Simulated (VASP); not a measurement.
# TaGe (P6_3/mmc) in VASP: reference runs

How does TaGe come out in PBE? The cell is run as given.

Program: VASP 6.6.1. These are calculated values, not measurements. Logs are shortened: lines on timing, memory, paths and dates and some standing lists are left out, and cuts for length are marked.

**1. The crystal as given**

It takes space group P6_3/mmc (No. 194, hexagonal). The conventional cell has a = 3.915 Å, b = 3.915 Å, c = 5.003 Å, α = 90.00°, β = 90.00°, γ = 120.00°. Ta (site symmetry -3m) has 2 Ta at 2.50 Å and 6 Ge at 2.58 Å as nearest neighbours. Ge (site symmetry -6m2) has 6 Ta at 2.58 Å as nearest neighbours.

The cell was built by a generator and needn't be a form met in nature.

**2. Single point, PBE**

Input file INCAR:

```
PREC = Accurate
ENCUT = 520
EDIFF = 1E-7
ISMEAR = -1
SIGMA = 0.05
LREAL = False
LASPH = True
NELM = 80
ALGO = Normal
ISIF = 2
LWAVE = False
LCHARG = False
GGA = PE
NBANDS = 33
```

Input file KPOINTS:

```
Automatic mesh
0
Gamma
  8 8 6
```

Input file POSCAR:

```
TaGe
1.0
    3.9154048900      0.0000000000      0.0000000000
   -1.9577024500      3.3908401000      0.0000000000
    0.0000000000      0.0000000000      5.0027168700
Ta Ge
2 2
Direct
    0.0000000000      0.0000000000      0.0000000000
    0.0000000000      0.0000000000      0.5000000000
    0.3333333300      0.6666666700      0.2500000000
    0.6666666700      0.3333333300      0.7500000000
```

Potentials or basis: VASP PAW PBE potentials, release 64 (Ta_pv, Ge_d).

Started as:

```console
$ cat potpaw_PBE.64/Ta_pv/POTCAR potpaw_PBE.64/Ge_d/POTCAR > POTCAR
$ mpirun -np 1 vasp_std > vasp.out
```

OUTCAR:

```text
PREC = Accurate
   ENCUT = 520
   EDIFF = 1E-7
   ISMEAR = -1
   LREAL = False
   LASPH = True
   NELM = 80
   ISIF = 2
   GGA = PE

 ion  position               nearest neighbor table
   1  0.000  0.000  0.000-   2 2.50   2 2.50   4 2.58   3 2.58   4 2.58   3 2.58   4 2.58   3 2.58

   2  0.000  0.000  0.500-   1 2.50   1 2.50   4 2.58   3 2.58   4 2.58   3 2.58   4 2.58   3 2.58

   3  0.333  0.667  0.250-   1 2.58   2 2.58   1 2.58   2 2.58   1 2.58   2 2.58
   4  0.667  0.333  0.750-   1 2.58   2 2.58   1 2.58   2 2.58   1 2.58   2 2.58

  LATTYP: Found a hexagonal cell.
 ALAT       =     3.9154048900
 C/A-ratio  =     1.2777010323

  Lattice vectors:

 A1 = (   3.9154048900,   0.0000000000,   0.0000000000)
 A2 = (  -1.9577024500,   3.3908401000,   0.0000000000)
 A3 = (   0.0000000000,   0.0000000000,   5.0027168700)

Analysis of symmetry for initial positions (statically):
=====================================================================
 Subroutine PRICEL returns:
 Original cell was already a primitive cell.

 Routine SETGRP: Setting up the symmetry group for a
 hexagonal supercell.

 Subroutine GETGRP returns: Found 24 space group operations
 (whereof 12 operations were pure point group operations)
 out of a pool of 24 trial point group operations.

The static configuration has the point symmetry D_3d.
 The point group associated with its full space group is D_6h.

Analysis of symmetry for dynamics (positions and initial velocities):
=====================================================================
 Subroutine PRICEL returns:
 Original cell was already a primitive cell.

 Routine SETGRP: Setting up the symmetry group for a
 hexagonal supercell.

 Subroutine GETGRP returns: Found 24 space group operations
 (whereof 12 operations were pure point group operations)
 out of a pool of 24 trial point group operations.

The dynamic configuration has the point symmetry D_3d.
 The point group associated with its full space group is D_6h.

 Subroutine INISYM returns: Found 24 space group operations
 (whereof 12 operations are pure point group operations),
 and found     1 'primitive' translations

----------------------------------------------------------------------------------------

                                     Primitive cell

  volume of cell :      66.4186

  direct lattice vectors                    reciprocal lattice vectors
     3.915404890  0.000000000  0.000000000     0.255401428  0.147456084  0.000000000
    -1.957702450  3.390840100  0.000000000     0.000000000  0.294912166  0.000000000
     0.000000000  0.000000000  5.002716870     0.000000000  0.000000000  0.199891384

  length of vectors
     3.915404890  3.915404892  5.002716870     0.294912167  0.294912166  0.199891384

  position of ions in fractional coordinates (direct lattice)
     0.000000000  0.000000000  0.000000000
     0.000000000  0.000000000  0.500000000
     0.333333330  0.666666670  0.250000000
     0.666666670  0.333333330  0.750000000

  ion indices of the primitive-cell ions
   primitive index   ion index
                 1           1
                 2           2
                 3           3
                 4           4

----------------------------------------------------------------------------------------

 KPOINTS: Automatic mesh

Automatic generation of k-mesh.
 Grid dimensions read from file:
 generate k-points for:    8    8    6

 Generating k-lattice:

  Cartesian coordinates                     Fractional coordinates (reciprocal lattice)
     0.031925178  0.018432010  0.000000000     0.125000000  0.000000000  0.000000000
     0.000000000  0.036864021  0.000000000     0.000000000  0.125000000  0.000000000
     0.000000000  0.000000000  0.033315231     0.000000000  0.000000000  0.166666667

  Length of vectors
     0.036864021  0.036864021  0.033315231

  Shift w.r.t. Gamma in fractional coordinates (k-lattice)
     0.000000000  0.000000000  0.000000000

 Subroutine IBZKPT returns following result:
 ===========================================

 Found     40 irreducible k-points:

 Following reciprocal coordinates:
            Coordinates               Weight
  0.000000  0.000000  0.000000      1.000000
  0.125000  0.000000  0.000000      6.000000
  0.250000  0.000000  0.000000      6.000000
  0.375000  0.000000  0.000000      6.000000
  0.500000  0.000000  0.000000      3.000000
  0.125000  0.125000  0.000000      6.000000
[... 16 lines left out ...]
  0.250000  0.000000  0.333333     12.000000
  0.375000  0.000000  0.333333     12.000000
 [... further k-points ...]
   k-points           NKPTS =     40   k-points in BZ     NKDIM =     40   number of bands    NBANDS=     33
   number of dos      NEDOS =    301   number of ions     NIONS =      4
   total plane-waves  NPLWV =  36000
   dimension x,y,z NGX =    30 NGY =   30 NGZ =   40
   dimension x,y,z NGXF=    60 NGYF=   60 NGZF=   80
   ions per type =               2   2
   NGX,Y,Z   is equivalent  to a cutoff of  12.74, 12.74, 13.29 a.u.
   NGXF,Y,Z  is equivalent  to a cutoff of  25.48, 25.48, 26.58 a.u.
 SYSTEM =  unknown system
   PREC   = accura    normal or accurate (medium, high low for compatibility)
   ISTART =      0    job   : 0-new  1-cont  2-samecut
   ICHARG =      2    charge: 1-file 2-atom 10-const
   ISPIN  =      1    spin polarized calculation?
   LNONCOLLINEAR =      F non collinear calculations
   LSORBIT =      F    spin-orbit coupling
   LASPH  =      T    aspherical Exc in radial PAW
   ENCUT  =  520.0 eV  38.22 Ry    6.18 a.u.   7.28  7.28  9.30*2*pi/ulx,y,z
   NELM   =     80;   NELMIN=  2; NELMDL= -5     # of ELM steps
   EDIFF  = 0.1E-06   stopping-criterion for ELM
   LREAL  =      F    real-space projection
   EDIFFG = 0.1E-05   stopping-criterion for IOM
   NSW    =      0    number of steps for IOM
   IBRION =     -1    ionic relax: 0-MD 1-quasi-New 2-CG
   NFREE  =      0    steps in history (QN), initial steepest desc. (CG)
   ISIF   =      2    stress and relaxation
   ISYM   =      2    0-nonsym 1-usesym 2-fastsym
   POTIM  = 0.5000    time-step for ionic-motion
   TEBEG  =    0.0;   TEEND  =   0.0 temperature during run
   PSTRESS=    0.0 pullay stress
   NELECT =      50.0000    total number of electrons
   NUPDOWN=      -1.0000    fix difference up-down
   EMIN   =  10.00;   EMAX   =-10.00  energy-range for DOS
   EFERMI =   0.00;   METHOD = LEGACY
   ISMEAR =    -1;   SIGMA  =   0.05  broadening in eV -4-tet -1-fermi 0-gaus
   EFERMI_NEDOS =   21; number of points for ismear=-14 and -15
   IALGO  =     38    algorithm
   IMIX   =      4    mixing-type and parameters
     AMIX     =   0.40;   BMIX     =  1.00
     AMIX_MAG =   1.60;   BMIX_MAG =  1.00
  volume/ion in A,a.u.               =      16.60       112.05
  Fermi-wavevector in a.u.,A,eV,Ry     =   1.489252  2.814278 30.175974  2.217872
  Thomas-Fermi vector in A             =   2.602184
   LORBIT       =      0    0 simple, 1 ext, 2 COOP (PROOUT), +10 PAW based schemes
   GGA     = PE    functional components
   LHFCALC =     F    Hartree Fock is set to
   AEXX    =    0.0000 exact exchange contribution
   IVDW    =     0    specifies the selected vdW correction
   LEPSILON=     F    determine dielectric tensor
   LRPA    =     F    only Hartree local field effects (RPA)
 non-spin polarized calculation
  energy-cutoff  :      520.00
  volume of cell :       66.42
 maximum number of plane-waves:      1813
 NGX is ok and might be reduce to    30
   NGX = 15   NGY = 15   NGZ = 19

 number of electron      49.9999975 magnetization

 Free energy of the ion-electron system (eV)
  ---------------------------------------------------
  ext. energy  EPLUGINS =         0.00000000
  ---------------------------------------------------
  free energy    TOTEN  =       -30.08230204 eV

  energy without entropy =      -30.06523504  energy(sigma->0) =      -30.07376854

 E-fermi :   7.0770     XC(G=0): -12.3302

 val. band max:        7.0424218533   @ k =   0.2500   0.2500   0.1667
 cond. band min:       7.0990147560   @ k =   0.0000   0.0000   0.5000
 fundamental gap:      0.0565929027
 Fermi energy:         7.0769860930

 k-point     1 :       0.0000    0.0000    0.0000
  band No.  band energies     occupation
      1     -28.4581      2.00000
      2     -27.4973      2.00000
      3     -27.4973      2.00000
      4     -27.1683      2.00000
      5     -27.1683      2.00000
      6     -25.9889      2.00000
[... 25 lines left out ...]
     32      12.1387      0.00000
     33      14.7050      0.00000

 k-point     2 :       0.1250    0.0000    0.0000
  band No.  band energies     occupation
      1     -28.4563      2.00000
      2     -27.5071      2.00000
      3     -27.4992      2.00000
      4     -27.1748      2.00000
      5     -27.1705      2.00000
      6     -25.9889      2.00000
[... 25 lines left out ...]
     32      12.5396      0.00000
     33      13.5951      0.00000

 k-point     3 :       0.2500    0.0000    0.0000
  band No.  band energies     occupation
      1     -28.4519      2.00000
      2     -27.5304      2.00000
      3     -27.5036      2.00000
      4     -27.1908      2.00000
      5     -27.1758      2.00000
      6     -25.9887      2.00000
[... 25 lines left out ...]
     32      13.0965      0.00000
     33      13.4647      0.00000

 k-point     4 :       0.3750    0.0000    0.0000
  band No.  band energies     occupation
      1     -28.4474      2.00000
      2     -27.5535      2.00000
      3     -27.5079      2.00000
      4     -27.2066      2.00000
      5     -27.1812      2.00000
      6     -25.9885      2.00000
[... 25 lines left out ...]
     32      12.0621      0.00000
     33      14.9917      0.00000

 k-point     5 :       0.5000    0.0000    0.0000
  band No.  band energies     occupation
      1     -28.4456      2.00000
      2     -27.5631      2.00000
      3     -27.5098      2.00000
      4     -27.2132      2.00000
      5     -27.1834      2.00000
      6     -25.9884      2.00000
[... 604 lines left out ...]
 k-point    22 :       0.1250    0.0000    0.3333
  band No.  band energies     occupation
      1     -27.9009      2.00000
      2     -27.4261      2.00000
      3     -27.4190      2.00000
      4     -27.2600      2.00000
      5     -27.2548      2.00000
      6     -26.6753      2.00000
[... 25 lines left out ...]
     32      13.1107      0.00000
     33      14.3179      0.00000

 k-point    23 :       0.2500    0.0000    0.3333
  band No.  band energies     occupation
      1     -27.8972      2.00000
      2     -27.4477      2.00000
      3     -27.4236      2.00000
      4     -27.2779      2.00000
      5     -27.2598      2.00000
      6     -26.6736      2.00000
[... 25 lines left out ...]
     32      12.7539      0.00000
     33      13.1403      0.00000

 k-point    24 :       0.3750    0.0000    0.3333
  band No.  band energies     occupation
      1     -27.8935      2.00000
      2     -27.4691      2.00000
      3     -27.4282      2.00000
      4     -27.2957      2.00000
      5     -27.2649      2.00000
      6     -26.6719      2.00000
[... 25 lines left out ...]
     32      13.1712      0.00000
     33      13.2040      0.00000

 [... further k-points ...]
[... 5 lines left out ...]
  --------------------------------------------------------------------------------------
  -------------------------------------------------------------------------------------
  Total        8.1415085      8.1415085     31.2776009     -0.0000000      0.0000000      0.0000000
  in kB      196.3927946    196.3927945    754.4910659     -0.0000003      0.0000000      0.0000000
  external PRESSURE =     382.4255517 kB  Pullay stress =       0.0000000 kB

 VOLUME and BASIS-vectors are now :
 -----------------------------------------------------------------------------
  energy-cutoff  :      520.00
  volume of cell :       66.42
      direct lattice vectors                 reciprocal lattice vectors
     3.915404890  0.000000000  0.000000000     0.255401428  0.147456084  0.000000000
    -1.957702450  3.390840100  0.000000000     0.000000000  0.294912166  0.000000000
     0.000000000  0.000000000  5.002716870     0.000000000  0.000000000  0.199891384

 POSITION                                       TOTAL-FORCE (eV/Angst)
 -----------------------------------------------------------------------------------
      0.00000      0.00000      0.00000         0.000000      0.000000      0.000000
      0.00000      0.00000      2.50136         0.000000      0.000000      0.000000
     -0.00000      2.26056      1.25068        -0.000000      0.000000     -0.000000
      1.95770      1.13028      3.75204         0.000000      0.000000      0.000000
 -----------------------------------------------------------------------------------
    total drift:                                0.000000      0.000000      0.000000

  FREE ENERGIE OF THE ION-ELECTRON SYSTEM (eV)
  ---------------------------------------------------
  free  energy   TOTEN  =       -30.0823020445 eV

  energy  without entropy=      -30.0652350421  energy(sigma->0) =      -30.07376854
```

Wall time 98 s (1 thread of Intel Xeon Platinum 8259CL at 2.50GHz (Skylake/Cascade Lake), shared host); peak memory 0.22 GiB.

Results:

| Item | Value |
| --- | --- |
| Free energy | -30.0823 eV |
| Pressure | 38.2 GPa |
| Band gap on the k mesh | none (metal or under the smearing width) |

Stress tensor (GPa, compression positive):
```
19.64  0.00  0.00
 0.00 19.64  0.00
 0.00  0.00 75.45
```

Levels at points of the mesh, in eV from the Fermi level:
| k point | band 23 | band 24 | band 25 | band 26 | band 27 | band 28 |
| --- | --- | --- | --- | --- | --- | --- |
| (0.00, 0.00, 0.00) | -1.92 | -1.92 | 0.42 | 0.42 | 2.21 | 2.21 |
| (0.50, 0.00, 0.00) | -1.37 | -1.01 | -1.00 | -0.08 | 0.50 | 2.21 |
| (0.00, 0.00, 0.50) | -1.24 | -1.24 | 0.02 | 0.02 | 0.02 | 0.02 |
| (0.50, 0.00, 0.50) | -1.09 | -1.09 | 0.70 | 0.70 | 1.40 | 1.40 |

Caveat: the pressure on the cell as given is tens of GPa.
